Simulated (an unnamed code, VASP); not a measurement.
# InH: VASP beside the unnamed code, part 2 of 2

Aim: how closely do two programs agree when they are given the same cell, functional and k mesh? The cell is generated by rule, not measured, and may not be a known phase. The cell is taken from a series of runs on this material, whose earlier steps may have relaxed, scaled, displaced or heated it; both programs get it as it stands.

VASP 6.6.1 and the unnamed code.

So far. Step 5 (unnamed code: single point, PBE, pair 2): The run ends at a pressure of 0.06 GPa, with forces up to 0.12 eV/Å.

### 6. VASP: single point, PBE, pair 2 (continued)

Level of this step: PBE; plane waves and PAW (In_d, H); invented cell (VASP).

Numbers of over 12 decimals in the logs are rounded to 6 here.

From OUTCAR (step 6):

```text
  Total        0.0003990     -0.0218891      0.0003990      0.0000000      0.0000000      0.0000000
  in kB        0.0199755     -1.0957415      0.0199755      0.0000000      0.0000000      0.0000000
  external PRESSURE =      -0.3519302 kB  Pullay stress =       0.0000000 kB

 POSITION                                       TOTAL-FORCE (eV/Angst)
 -----------------------------------------------------------------------------------
      0.00000      3.17377      0.00000         0.000000     -0.124408     -0.000000
      1.58750      1.72750      1.58750        -0.000000      0.124408      0.000000
 -----------------------------------------------------------------------------------
    total drift:                               -0.000000     -0.000064     -0.000000

  FREE ENERGIE OF THE ION-ELECTRON SYSTEM (eV)
  ---------------------------------------------------
  free  energy   TOTEN  =        -4.8419344391 eV

  energy  without entropy=       -4.8422932851  energy(sigma->0) =       -4.84205405

[... 1 part as in an earlier step ...]

[... 2 further parts left out ...]
[key lines of the parts left out:]
E-fermi :   5.9141
```

The run ends at a pressure of -0.04 GPa, with forces up to 0.12 eV/Å.

### 7. Comparison

Both answers:

```csv
quantity,unnamed code,VASP,difference
pressure (GPa),0.06,-0.04,+0.10
```

Forces (eV/Å; atoms numbered as in POSCAR):

```csv
atom,"unnamed code x, y, z","VASP x, y, z"
In1,"0.000, -0.124, 0.000","0.000, -0.124, 0.000"
H2,"0.000, 0.124, 0.000","0.000, 0.124, 0.000"
```

The forces differ by 0.0 meV/Å r.m.s., which is 0.0 % of the r.m.s. force of 0.072 eV/Å (both taken over all components).

### 8. VASP: single point, PBE, pair 3

A single point takes one fixed geometry, so differences don't come from the geometry; what else differs is listed under the comparison.

INCAR

```
SYSTEM = InH
PREC = Accurate
ENCUT = 500
EDIFF = 1E-06
NELM = 120
ISMEAR = 1
SIGMA = 0.15
LREAL = .FALSE.
ALGO = Normal
GGA = PE
NBANDS = 13
LORBIT = 11
LWAVE = .FALSE.
LCHARG = .FALSE.
ISIF = 2
LASPH = .TRUE.
GGA_COMPAT = .FALSE.
```

POSCAR

```
InH
1.0
    3.1749981601      0.0000000000      0.0000000000
    0.0000000000      3.1749981601      0.0000000000
    0.0000000000      0.0000000000      3.1749981601
In H
1 1
Direct
    0.0000000000      0.9993916833      0.0000000000
    0.5000000000      0.5692913787      0.5000000000
```

KPOINTS

```
Automatic mesh
0
Gamma
12 12 12
0 0 0
```

Potentials, in the order of the species: In_d and H (PBE family, release 64).

Run with:

```console
> mpirun -np 1 vasp_std
```

The log of the run:

```text
[... set-up lines as in an earlier step ...]
 entering main loop
       N       E                     dE             d eps       ncg     rms          rms(c)
DAV:   1     0.793672706032E+02    0.79367E+02   -0.66922E+03  5147   0.130E+03
DAV:   2    -0.823766197842E+00   -0.80191E+02   -0.77384E+02  5439   0.285E+02
DAV:   3    -0.503311701000E+01   -0.42094E+01   -0.41928E+01  6066   0.649E+01
DAV:   4    -0.513021437431E+01   -0.97097E-01   -0.97075E-01  6281   0.992E+00
[...]
DAV:  10    -0.485455205557E+01   -0.20524E-04   -0.52376E-05  6765   0.111E-01    0.289E-02
DAV:  11    -0.485455427617E+01   -0.22206E-05   -0.27144E-06  5866   0.151E-02    0.121E-02
DAV:  12    -0.485455464508E+01   -0.36891E-06   -0.43846E-07  3553   0.819E-03
   1 F= -.48545546E+01 E0= -.48547110E+01  d E =0.468948E-03
```

Hardware: 1 MPI rank of AMD EPYC 7R43 (Zen 3), shared host.

OUTCAR, selected parts (step 8):

```text
  Total        0.0373217     -0.0463113      0.0373217      0.0000000      0.0000000      0.0000000
  in kB        1.8682778     -2.3182846      1.8682778      0.0000000      0.0000000      0.0000000
  external PRESSURE =       0.4727570 kB  Pullay stress =       0.0000000 kB

 POSITION                                       TOTAL-FORCE (eV/Angst)
 -----------------------------------------------------------------------------------
      0.00000      3.17307      0.00000        -0.000000     -0.187197     -0.000000
      1.58750      1.80750      1.58750         0.000000      0.187197      0.000000
 -----------------------------------------------------------------------------------
    total drift:                                0.000000     -0.000088     -0.000001

  FREE ENERGIE OF THE ION-ELECTRON SYSTEM (eV)
  ---------------------------------------------------
  free  energy   TOTEN  =        -4.8545546451 eV

  energy  without entropy=       -4.8550235929  energy(sigma->0) =       -4.85471096

[... 2 parts as in an earlier step ...]

[... 1 further part left out ...]
[key lines of the parts left out:]
E-fermi :   5.9314
```

The run ends at a pressure of 0.05 GPa, with forces up to 0.19 eV/Å.

### 9. The unnamed code: single point, PBE, pair 3

The same cell, functional, mesh and smearing now go to the unnamed code, which takes its cutoff from its data sets.

The cell is taken from a series of runs on this material, whose earlier steps may have relaxed, scaled, displaced or heated it; both programs get it as it stands.

input.yaml

```yaml
crystal:
  lattice:
    - [3.1749981601, 0.0, 0.0]
    - [0.0, 3.1749981601, 0.0]
    - [0.0, 0.0, 3.1749981601]
  atoms:
    - { symbol: In, position: [0.0, -0.0006083167, 0.0] }
    - { symbol: H, position: [0.5, 0.5692913787, 0.5] }
kpoints:
  mp_grid: { grid: [12, 12, 12] }
hamiltonian:
  xc: pbe
scf:
  occupations: { method: methfessel_paxton, width: 0.15 }
output:
  forces: true
  stress: true
  eigenvalues: true
```

Run with:

```console
> dft run input.yaml --threads 4 --pin off --max-ram 7168MiB --backend cpu --events-out ev --progress --plain --runs-dir out
```

The log of the run:

```text
[...]
Crystal: 2 atoms, lattice volume = 32.006 Å³
Basis set: ecut = 420 eV, 619 PW (Γ), exchange–correlation on 48×48×48 points (8 copies of the dense FFT grid, shifted against one another)
Bands: 11, of which v1, the nominal top of the filled ones, is band 7 counted from 1 (6 counted from 0)
Symmetry: 8 space group operations
[...]
k-points: 196 of 1728 (time reversal used)
[...]
--- Band table (eV; the first three rows and the last of 196) ---
  k-point 0: bands = [... 3 lower, -6.1786, -6.1786, -1.3295, 10.3615, 14.2405, 14.2405, 14.4389, 17.5659]
  k-point 1: bands = [... 3 lower, -6.1886, -6.1777, -1.2209, 9.9851, 13.6056, 14.3647, 14.6418, 17.6506]
  k-point 2: bands = [... 3 lower, -6.2160, -6.1754, -0.8930, 8.8499, 13.0741, 14.7296, 14.9760, 17.8666]
  k-point 195: bands = [... 3 lower, -6.0263, -6.0214, 6.8779, 9.7151, 9.8703, 9.8703, 9.9134, 14.0257]
[key lines of the parts left out:]
SCF converged after 6 iterations
Free energy (F): -5612.626625 eV
Fermi energy:    8.250228 eV
P = ⅓ Tr σ = 0.1421 GPa (1.421 kbar)
```

The job ended after 1.9 s (4 threads of Arm Neoverse V1, shared host).

The run ends at a pressure of 0.14 GPa, with forces up to 0.19 eV/Å.

### 10. Differences

Both answers:

```csv
quantity,unnamed code,VASP,difference
pressure (GPa),0.14,0.05,+0.09
```

Forces (eV/Å; atoms numbered as in POSCAR):

```csv
atom,"unnamed code x, y, z","VASP x, y, z"
In1,"0.000, -0.187, 0.000","0.000, -0.187, 0.000"
H2,"0.000, 0.187, 0.000","0.000, 0.187, 0.000"
```

The forces differ by 0.1 meV/Å r.m.s., which is 0.1 % of the r.m.s. force of 0.108 eV/Å (both taken over all components).

### 11. Results

```
r.m.s. force difference (single point, PBE, pair 1) : 0.71 meV/Å
difference in pressure (single point, PBE, pair 2)  : 0.098 GPa
difference in pressure (single point, PBE, pair 3)  : 0.095 GPa
```

The difference in pressure is 0.098 GPa (single point, PBE, pair 2), within the 1 GPa picked in this series as the mark of a large difference. 5 further pairs of this series are not shown here. How closely two codes agree says nothing of how well the functional describes the real material.

[Lines on the potential files, build, host, timing and source positions are cut from VASP's logs without a mark.]

[Logs are printed without paths, hosts, clocks, repeated set-up lines and the standing remarks that a program may print on its own settings, such as how far it seeks lower states.]

[Hosts, paths, dates, database ids (printed as entryN), source tags and the programs' standing remarks are cut or masked in the printed files.]

[VASP runs that did not converge can be left out without a line of their own.]
